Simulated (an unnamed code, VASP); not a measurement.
# WSeS in two plane-wave programs, part 2 of 3

Wanted: the spread between two codes on one cell, functional and k mesh. The cell is taken from a series of runs on this material, whose earlier steps may have relaxed, scaled, displaced or heated it; both programs get it as it stands.

VASP 6.6.1 and the unnamed code.

So far: The starting structure; the unnamed code: zone-centre phonons, PBEsol, pair 1.

### 3. VASP: zone-centre phonons, PBEsol, pair 1

Level of this step: PBEsol, no spin polarisation; plane waves and PAW (W, S, Se) (VASP).

The same cell, functional and mesh now go to VASP, with its own data sets.

Lines of VASP's logs that name or quote its potential files are left out.

Contents of INCAR:

```
SYSTEM = WSeS
PREC = Accurate
ENCUT = 600
EDIFF = 1E-08
NELM = 120
ISMEAR = 0
SIGMA = 0.01
LREAL = .FALSE.
ALGO = Normal
GGA = PS
NBANDS = 15
LASPH = .TRUE.
LORBIT = 11
LWAVE = .FALSE.
LCHARG = .FALSE.
ISIF = 2
IBRION = 8
GGA_COMPAT = .FALSE.
EFERMI = MIDGAP
NELMDL = -8
KPAR = 2
```

Contents of POSCAR:

```
WSeS
1.0
    3.3673460294      0.0000000000      0.0000000000
   -1.6836730147      2.7773401950      0.0000000000
    0.0000000000      0.0000000000     30.4000000000
W S Se
1 1 1
Direct
    0.3311386523      0.6622773045      0.3297435554
    0.6678885186      0.3357770370      0.3792071778
    0.6676394960      0.3352789918      0.2746018984
```

Contents of KPOINTS:

```
Automatic mesh
0
Gamma
12 12 1
0 0 0
```

Potentials, in the order of the species: W, S and Se (PBE family, release 64).

The run is started by

```bash
> mpirun -np 2 vasp_std
```

Numbers of over 12 decimals in the logs are rounded to 6 here.

Output:

```text
[banner, memory and clock lines left out]
running    2 mpi-ranks, on    1 nodes
 distrk:  each k-point on    1 cores,    2 groups
 distr:  one band on    1 cores,    1 groups

 POSCAR found type information on POSCAR W S Se
 POSCAR found :  3 types and       3 ions
|                                                                             |
|               ----> ADVICE to this user running VASP <----                  |
|                                                                             |
|     You enforced a specific xc type in the INCAR file but a different       |
|     [... a line on the potential file left out ...]
|     I HOPE YOU KNOW WHAT YOU ARE DOING!                                     |
|                                                                             |

 LDA part: xc-table for (Slater+PW92), standard interpolation
 POSCAR, INCAR and KPOINTS ok, starting setup
 FFT: planning ... GRIDC
 FFT: planning ... GRID_SOFT
 FFT: planning ... GRID
 WAVECAR not read
 entering main loop
       N       E                     dE             d eps       ncg     rms          rms(c)
DAV:   1     0.143464503462E+03    0.14346E+03   -0.60011E+03  1290   0.939E+02
DAV:   2    -0.605078367825E+01   -0.14952E+03   -0.13914E+03  2275   0.159E+02
DAV:   3    -0.250462966168E+02   -0.18996E+02   -0.18837E+02  1829   0.728E+01
DAV:   4    -0.254540062611E+02   -0.40771E+00   -0.40622E+00  1676   0.134E+01
DAV:   5    -0.254630492549E+02   -0.90430E-02   -0.90397E-02  1811   0.188E+00
DAV:   6    -0.254634013429E+02   -0.35209E-03   -0.35207E-03  1795   0.382E-01
DAV:   7    -0.254634156361E+02   -0.14293E-04   -0.14293E-04  1848   0.707E-02
DAV:   8    -0.254634162685E+02   -0.63240E-06   -0.63235E-06  1813   0.146E-02    0.245E+01
DAV:   9    -0.244081687191E+02    0.10552E+01   -0.29481E+00  1949   0.125E+01    0.101E+01
DAV:  10    -0.242707612239E+02    0.13741E+00   -0.10768E+00  1745   0.819E+00    0.551E+00
DAV:  11    -0.241893358049E+02    0.81425E-01   -0.15959E-01  1647   0.347E+00    0.749E-01
DAV:  12    -0.241883872438E+02    0.94856E-03   -0.28053E-02  1829   0.112E+00    0.315E-01
DAV:  13    -0.241870178918E+02    0.13694E-02   -0.49558E-03  1759   0.520E-01    0.176E-01
DAV:  14    -0.241869847831E+02    0.33109E-04   -0.56431E-04  1815   0.190E-01    0.721E-02
[...]
DAV:  25    -0.241873779745E+02   -0.22806E-05   -0.54931E-08  1684   0.577E-04    0.129E-04
DAV:  26    -0.241873789379E+02   -0.96340E-06   -0.94287E-09  1497   0.292E-04    0.138E-04
DAV:  27    -0.241873797394E+02   -0.80149E-06   -0.13727E-08  1504   0.331E-04    0.827E-05
DAV:  28    -0.241873798985E+02   -0.15911E-06    0.73244E-11  1520   0.150E-04    0.824E-05
DAV:  29    -0.241873799580E+02   -0.59497E-07    0.37151E-10  1331   0.549E-05    0.261E-05
DAV:  30    -0.241873799869E+02   -0.28930E-07    0.55957E-10  1233   0.519E-05    0.393E-05
DAV:  31    -0.241873799975E+02   -0.10578E-07    0.65238E-10  1261   0.301E-05    0.157E-05
DAV:  32    -0.241873799985E+02   -0.95292E-09    0.70139E-10  1331   0.122E-05
   1 F= -.24187380E+02 E0= -.24187380E+02  d E =0.000000E+00
 Linear response reoptimize wavefunctions to high precision
DAV:   1    -0.241873799998E+02   -0.13363E-08    0.69408E-10  1191   0.977E-06
DAV:   2    -0.241873799998E+02   -0.17280E-10    0.69821E-10  1408   0.451E-06
 Linear response DOF=           9
 Linear response progress:
  Degree of freedom:   1/  9
       N       E                     dE             d eps       ncg     rms          rms(c)
RMM:   1    -0.114485991538E+00   -0.11449E+00   -0.10124E-01  4074   0.176E+00
RMM:   2    -0.109972599274E+00    0.45134E-02   -0.33171E-03  3457   0.358E-01    0.172E-01
RMM:   3    -0.109493569591E+00    0.47903E-03   -0.28947E-04  3517   0.910E-02    0.103E-01
RMM:   4    -0.109354734562E+00    0.13884E-03   -0.33540E-04  3451   0.109E-01    0.128E-02
RMM:   5    -0.109387780716E+00   -0.33046E-04   -0.50011E-06  3929   0.151E-02    0.367E-03
[...]
RMM:  11    -0.148840166579E+00    0.95419E-07   -0.14089E-08  2342   0.355E-04    0.524E-05
RMM:  12    -0.148840196623E+00   -0.30044E-07   -0.41917E-09  2359   0.984E-05    0.380E-05
RMM:  13    -0.148840242928E+00   -0.46305E-07    0.35564E-09  2415   0.102E-04    0.159E-05
RMM:  14    -0.148840296016E+00   -0.53088E-07    0.74559E-08  2499   0.615E-05    0.118E-05
RMM:  15    -0.148840276144E+00    0.19872E-07    0.88424E-09  2578   0.672E-05    0.807E-06
RMM:  16    -0.148840287439E+00   -0.11295E-07    0.20193E-08  2547   0.229E-05    0.341E-06
RMM:  17    -0.148840278613E+00    0.88263E-08   -0.11997E-08  2515   0.267E-05    0.194E-06
 first order change of Fermi-energy   0.11129E+01
 force on displaced ion       1 direction 3 :   0.000  -0.129 -29.557
 Linear response progress:
  Degree of freedom:   4/  9
       N       E                     dE             d eps       ncg     rms          rms(c)
RMM:   1    -0.966775050564E-01   -0.96678E-01    0.17811E-02  5406   0.210E+00
RMM:   2    -0.951973591941E-01    0.14801E-02   -0.24171E-03  3563   0.385E-01    0.136E-01
RMM:   3    -0.953865300406E-01   -0.18917E-03   -0.12916E-04  3629   0.722E-02    0.777E-02
RMM:   4    -0.956542141202E-01   -0.26768E-03   -0.81664E-05  3752   0.462E-02    0.150E-02
[...]
first order change of Fermi-energy  -0.96592E-02
 force on displaced ion       2 direction 2 :   0.000 -10.315  -0.820
 Linear response progress:
  Degree of freedom:   6/  9
       N       E                     dE             d eps       ncg     rms          rms(c)
RMM:   1    -0.155883707767E+00   -0.15588E+00    0.22932E-02  3075   0.214E+00
RMM:   2    -0.152573033604E+00    0.33107E-02   -0.32243E-03  2086   0.413E-01    0.327E-01
RMM:   3    -0.152449637257E+00    0.12340E-03   -0.40014E-04  2182   0.124E-01    0.237E-01
RMM:   4    -0.152584631171E+00   -0.13499E-03   -0.26671E-04  2142   0.747E-02    0.454E-02
RMM:   5    -0.152553771326E+00    0.30860E-04   -0.10714E-04  2143   0.515E-02    0.158E-02
RMM:   6    -0.152556282504E+00   -0.25112E-05   -0.35817E-06  2171   0.116E-02    0.416E-03
RMM:   7    -0.152555763288E+00    0.51922E-06   -0.46569E-07  2324   0.367E-03    0.183E-03
RMM:   8    -0.152558040979E+00   -0.22777E-05   -0.17440E-08  2333   0.710E-04    0.136E-03
RMM:   9    -0.152564184512E+00   -0.61435E-05   -0.30666E-08  2169   0.769E-04    0.214E-04
RMM:  10    -0.152567155678E+00   -0.29712E-05   -0.14024E-08  2292   0.437E-04    0.504E-04
RMM:  11    -0.152570305218E+00   -0.31495E-05   -0.36041E-08  2411   0.571E-04    0.160E-04
RMM:  12    -0.152571452984E+00   -0.11478E-05   -0.90007E-08  2468   0.216E-04    0.134E-04
RMM:  13    -0.152572188723E+00   -0.73574E-06    0.19164E-07  2478   0.213E-04    0.625E-05
RMM:  14    -0.152572108356E+00    0.80366E-07    0.19062E-07  2489   0.815E-05    0.216E-05
RMM:  15    -0.152572153939E+00   -0.45583E-07   -0.80436E-08  2575   0.103E-04    0.111E-05
RMM:  16    -0.152572193369E+00   -0.39430E-07   -0.44125E-08  2409   0.259E-05    0.114E-05
RMM:  17    -0.152572240349E+00   -0.46980E-07    0.33709E-08  2554   0.394E-05    0.325E-06
RMM:  18    -0.152572238080E+00    0.22692E-08    0.88041E-08  2318   0.112E-05    0.207E-06
 first order change of Fermi-energy  -0.22450E+00
 force on displaced ion       2 direction 3 :  -0.000  -0.821 -17.174
 Linear response progress:
  Degree of freedom:   7/  9
       N       E                     dE             d eps       ncg     rms          rms(c)
RMM:   1    -0.717287497145E-01   -0.71729E-01    0.43190E-02  5319   0.151E+00
RMM:   2    -0.708551211698E-01    0.87363E-03   -0.18980E-03  3627   0.301E-01    0.970E-02
RMM:   3    -0.709421060477E-01   -0.86985E-04   -0.80861E-05  3664   0.495E-02    0.579E-02
RMM:   4    -0.710918308835E-01   -0.14972E-03   -0.34287E-05  3779   0.334E-02    0.742E-03
RMM:   5    -0.710553578695E-01    0.36473E-04   -0.13193E-06  3833   0.699E-03    0.215E-03
RMM:   6    -0.710448024100E-01    0.10555E-04   -0.11583E-07  4015   0.194E-03    0.608E-04
RMM:   7    -0.710482101018E-01   -0.34077E-05   -0.41721E-08  3858   0.798E-04    0.156E-04
RMM:   8    -0.710477851682E-01    0.42493E-06   -0.32376E-08  4072   0.173E-04    0.445E-05
RMM:   9    -0.710475410199E-01    0.24415E-06   -0.16470E-08  4114   0.438E-05    0.195E-05
RMM:  10    -0.710473622338E-01    0.17879E-06   -0.53991E-09  3855   0.290E-05    0.354E-06
RMM:  11    -0.710473674442E-01   -0.52104E-08   -0.15782E-08  4181   0.768E-06    0.276E-06
 first order change of Fermi-energy  -0.34865E-03
 force on displaced ion       3 direction 1 :  -8.635  -0.001   0.001
 Linear response progress:
  Degree of freedom:   8/  9
       N       E                     dE             d eps       ncg     rms          rms(c)
RMM:   1    -0.703276487415E-01   -0.70328E-01    0.37974E-02  3029   0.149E+00
RMM:   2    -0.693597025184E-01    0.96795E-03   -0.18601E-03  2099   0.293E-01    0.954E-02
RMM:   3    -0.694385581318E-01   -0.78856E-04   -0.71807E-05  2136   0.464E-02    0.576E-02
RMM:   4    -0.695757805538E-01   -0.13722E-03   -0.31575E-05  2203   0.321E-02    0.817E-03
RMM:   5    -0.695589297238E-01    0.16851E-04   -0.87940E-07  2279   0.673E-03    0.463E-03
RMM:   6    -0.695338879113E-01    0.25042E-04   -0.61106E-07  2165   0.382E-03    0.675E-04
RMM:   7    -0.695341066136E-01   -0.21870E-06   -0.61356E-08  2369   0.695E-04    0.304E-04
RMM:   8    -0.695358926758E-01   -0.17861E-05    0.45655E-09  2145   0.360E-04    0.852E-05
RMM:   9    -0.695356779911E-01    0.21468E-06   -0.29430E-09  2389   0.916E-05    0.251E-05
RMM:  10    -0.695354120709E-01    0.26592E-06    0.11869E-10  2197   0.336E-05    0.911E-06
RMM:  11    -0.695354063222E-01    0.57488E-08    0.85287E-10  2388   0.107E-05    0.251E-06
 first order change of Fermi-energy   0.38492E-01
 force on displaced ion       3 direction 2 :   0.000  -9.153   0.694
 Linear response progress:
  Degree of freedom:   9/  9
       N       E                     dE             d eps       ncg     rms          rms(c)
RMM:   1    -0.130864931269E+00   -0.13086E+00    0.69696E-02  3022   0.157E+00
RMM:   2    -0.129401019471E+00    0.14639E-02   -0.29225E-03  2068   0.358E-01    0.262E-01
RMM:   3    -0.129242405996E+00    0.15861E-03   -0.32825E-04  2187   0.107E-01    0.207E-01
RMM:   4    -0.129291556345E+00   -0.49150E-04   -0.29050E-04  2175   0.760E-02    0.431E-02
RMM:   5    -0.129267913836E+00    0.23643E-04   -0.83488E-05  2115   0.460E-02    0.117E-02
RMM:   6    -0.129273381410E+00   -0.54676E-05   -0.51155E-06  2231   0.138E-02    0.252E-03
RMM:   7    -0.129275668944E+00   -0.22875E-05   -0.22694E-07  2244   0.279E-03    0.106E-03
RMM:   8    -0.129278597021E+00   -0.29281E-05   -0.16924E-08  2290   0.768E-04    0.652E-04
RMM:   9    -0.129284665705E+00   -0.60687E-05   -0.73654E-08  2139   0.109E-03    0.314E-04
RMM:  10    -0.129290713675E+00   -0.60480E-05   -0.72835E-08  2399   0.963E-04    0.198E-04
RMM:  11    -0.129292753399E+00   -0.20397E-05   -0.94732E-09  2499   0.523E-04    0.101E-04
RMM:  12    -0.129293838846E+00   -0.10854E-05   -0.88075E-08  2466   0.325E-04    0.561E-05
RMM:  13    -0.129294024283E+00   -0.18544E-06   -0.96486E-08  2523   0.331E-04    0.365E-05
RMM:  14    -0.129294061589E+00   -0.37305E-07   -0.86279E-09  2537   0.102E-04    0.179E-05
RMM:  15    -0.129294132337E+00   -0.70748E-07   -0.20004E-07  2546   0.723E-05    0.102E-05
RMM:  16    -0.129294151417E+00   -0.19080E-07   -0.55837E-08  2569   0.632E-05    0.556E-06
RMM:  17    -0.129294195056E+00   -0.43639E-07   -0.36843E-08  2479   0.281E-05    0.284E-06
RMM:  18    -0.129294185816E+00    0.92402E-08   -0.91678E-09  2193   0.770E-06    0.177E-06
 first order change of Fermi-energy  -0.88864E+00
 force on displaced ion       3 direction 3 :   0.000   0.696 -16.585
 Linear response finished
```

From OUTCAR (step 3):

```text
ion  position               nearest neighbor table
   1  0.331  0.662  0.330-   2 2.40   2 2.43   2 2.43   3 2.51   3 2.54   3 2.54
   2  0.668  0.336  0.379-   1 2.40   1 2.43   1 2.43
   3  0.668  0.335  0.275-   1 2.51   1 2.54   1 2.54

  LATTYP: Found a base centered orthorhombic cell.
 ALAT       =     3.3673460294
 B/A-ratio  =     1.6495721977
 C/A-ratio  =     9.0278812259

 Subroutine GETGRP returns: Found  2 space group operations
 (whereof  2 operations were pure point group operations)

The static configuration has the point symmetry C_1h.

 Found     43 irreducible k-points:

   k-points           NKPTS =     43   k-points in BZ     NKDIM =     43   number of bands    NBANDS=     15

   dimension x,y,z NGX =    28 NGY =   28 NGZ =  250
   dimension x,y,z NGXF=    56 NGYF=   56 NGZF=  500

   ENCUT  =  600.0 eV  44.10 Ry    6.64 a.u.   6.73  6.49 60.72*2*pi/ulx,y,z

   NELECT =      18.0000    total number of electrons

 k-points in reciprocal lattice and weights: Automatic mesh
   0.00000000  0.00000000  0.00000000       0.007
   0.08333333  0.00000000  0.00000000       0.028
   0.16666667  0.00000000  0.00000000       0.028
   0.25000000  0.00000000  0.00000000       0.028
   0.33333333  0.00000000  0.00000000       0.028
   0.41666667  0.00000000  0.00000000       0.028
   0.50000000  0.00000000  0.00000000       0.014
   0.00000000  0.08333333  0.00000000       0.014
   0.08333333  0.08333333  0.00000000       0.028
[...]
0.16666667  0.41666667  0.00000000       0.014
   0.00000000  0.50000000  0.00000000       0.007

 average (electrostatic) potential at core
       1 -48.7584       2 -94.7508       3 -61.3774

  Total       -3.5090466     -0.9639865     -0.0950306      0.0000000     -0.0005401      0.0000000
  in kB      -19.7746731     -5.4323925     -0.5355296      0.0000000     -0.0030439      0.0000000
  external PRESSURE =      -8.5808651 kB  Pullay stress =       0.0000000 kB

  energy-cutoff  :      600.00
  volume of cell :      284.31
      direct lattice vectors                 reciprocal lattice vectors
     3.367346029  0.000000000  0.000000000     0.296969777  0.180028360  0.000000000
    -1.683673015  2.777340195  0.000000000     0.000000000  0.360056720  0.000000000
     0.000000000  0.000000000 30.400000000     0.000000000  0.000000000  0.032894737

 POSITION                                       TOTAL-FORCE (eV/Angst)
 -----------------------------------------------------------------------------------
      0.00000      1.83937     10.02420         0.000000     -0.002206      0.012270
      1.68367      0.93257     11.52790        -0.000000      0.000970     -0.034170
      1.68367      0.93118      8.34790        -0.000000      0.001236      0.021900
 -----------------------------------------------------------------------------------
    total drift:                               -0.000000      0.000031     -0.000062

 Eigenvectors and eigenvalues of the dynamical matrix
 ----------------------------------------------------

   1 f  =   12.344081 THz    77.560145 2PiTHz  411.754205 cm-1    51.050992 meV
             X         Y         Z           dx          dy          dz
      0.000000  1.839369 10.024204     0.000000   -0.048493   -0.394898
      1.683673  0.932567 11.527898    -0.000000    0.115054    0.909916
      1.683673  0.931184  8.347898    -0.000000    0.000779    0.022788

   2 f  =    9.804662 THz    61.604507 2PiTHz  327.048316 cm-1    40.548805 meV
             X         Y         Z           dx          dy          dz
      0.000000  1.839369 10.024204    -0.000000   -0.462881    0.063745
      1.683673  0.932567 11.527898     0.000000    0.863277   -0.105544
      1.683673  0.931184  8.347898     0.000000    0.156184   -0.029955

   3 f  =    9.506516 THz    59.731202 2PiTHz  317.103243 cm-1    39.315774 meV
             X         Y         Z           dx          dy          dz
      0.000000  1.839369 10.024204    -0.461217    0.000000   -0.000000
      1.683673  0.932567 11.527898     0.875192    0.000000    0.000000
      1.683673  0.931184  8.347898     0.146004    0.000000    0.000000

   4 f  =    8.382249 THz    52.667225 2PiTHz  279.601735 cm-1    34.666181 meV
             X         Y         Z           dx          dy          dz
      0.000000  1.839369 10.024204     0.000000   -0.018537    0.462915
      1.683673  0.932567 11.527898     0.000000   -0.057530    0.228466
      1.683673  0.931184  8.347898    -0.000000    0.065127   -0.851832

   5 f  =    6.042506 THz    37.966185 2PiTHz  201.556306 cm-1    24.989786 meV
             X         Y         Z           dx          dy          dz
      0.000000  1.839369 10.024204    -0.000000   -0.399495   -0.047484
      1.683673  0.932567 11.527898    -0.000000   -0.359832    0.001089
      1.683673  0.931184  8.347898     0.000000    0.838773    0.071611

   6 f  =    5.906110 THz    37.109184 2PiTHz  197.006628 cm-1    24.425698 meV
             X         Y         Z           dx          dy          dz
      0.000000  1.839369 10.024204     0.404688   -0.000000   -0.000000
      1.683673  0.932567 11.527898     0.353931   -0.000000   -0.000000
      1.683673  0.931184  8.347898    -0.843185    0.000000    0.000000

   7 f/i=    0.000253 THz     0.001590 2PiTHz    0.008439 cm-1     0.001046 meV
             X         Y         Z           dx          dy          dz
      0.000000  1.839369 10.024204    -0.000000   -0.492957    0.616825
      1.683673  0.932567 11.527898    -0.000000   -0.205898    0.257614
      1.683673  0.931184  8.347898    -0.000000   -0.323044    0.404233

   8 f/i=    0.000428 THz     0.002691 2PiTHz    0.014287 cm-1     0.001771 meV
             X         Y         Z           dx          dy          dz
      0.000000  1.839369 10.024204     0.789624   -0.000000    0.000000
      1.683673  0.932567 11.527898     0.329805   -0.000000    0.000000
      1.683673  0.931184  8.347898     0.517419   -0.000000    0.000000

   9 f/i=    0.001385 THz     0.008705 2PiTHz    0.046213 cm-1     0.005730 meV
             X         Y         Z           dx          dy          dz
      0.000000  1.839369 10.024204     0.000000   -0.616801   -0.492924
      1.683673  0.932567 11.527898     0.000000   -0.257551   -0.205792
      1.683673  0.931184  8.347898     0.000000   -0.404310   -0.323162

 ELASTIC MODULI CONTR FROM IONIC RELAXATION (kBar)
 Direction    XX          YY          ZZ          XY          YZ          ZX
 --------------------------------------------------------------------------------
 XX         -94.3033    -57.7498   -208.0954     -0.0000      1.8586      0.0000
 YY         -57.7498    -87.8030   -192.9137      0.0000     -3.4561     -0.0000
 ZZ        -208.0954   -192.9137   -541.8215      0.0000      0.5744     -0.0000
 XY          -0.0000      0.0000      0.0000     -3.7690     -0.0000      4.5596
 YZ           1.8586     -3.4561      0.5744     -0.0000   -274.1364     -0.0000
 ZX           0.0000     -0.0000     -0.0000      4.5596     -0.0000   -236.0546
 --------------------------------------------------------------------------------
```

### 4. Differences

Known differences besides the potentials themselves: fixed occupations in the unnamed code, narrow Gaussian smearing in VASP; the unnamed code cuts the interaction across the vacuum, VASP repeats the sheet without a dipole correction; the data sets hold 36 valence electrons in the unnamed code (on its PAW soft_1 files) and 18 in VASP; the cutoff is 420 eV in the unnamed code and 600 eV in VASP; the unnamed code makes its cores anew for this functional, VASP keeps those of its PBE data sets. Total energies have different zeros and are not compared.

Compared:

| quantity | unnamed code | VASP | difference |
| --- | --- | --- | --- |
| optical mode 1 (cm⁻¹) | 196.3 | 197.0 | -0.37 % |
| optical mode 2 (cm⁻¹) | 200.9 | 201.6 | -0.34 % |
| optical mode 3 (cm⁻¹) | 277.8 | 279.6 | -0.64 % |
| optical mode 4 (cm⁻¹) | 315.6 | 317.1 | -0.47 % |
| optical mode 5 (cm⁻¹) | 325.5 | 327.0 | -0.48 % |
| optical mode 6 (cm⁻¹) | 409.1 | 411.8 | -0.64 % |

Modes are paired by rising frequency, not by their patterns, so a pair may set unlike modes beside each other; they are those without the splitting of longitudinal modes. Where the cell holds vacuum, a pressure given here is an average over it and none of the material.

(Continued in part 3 of 3.)

[Lines on the potential files, build, host, timing and source positions are cut from VASP's logs without a mark.]

[Logs are printed without paths, hosts, clocks, repeated set-up lines and the standing remarks that a program may print on its own settings, such as how far it seeks lower states.]

[Hosts, paths, dates, database ids (printed as entryN), source tags and the programs' standing remarks are cut or masked in the printed files.]

[VASP runs that did not converge can be left out without a line of their own.]
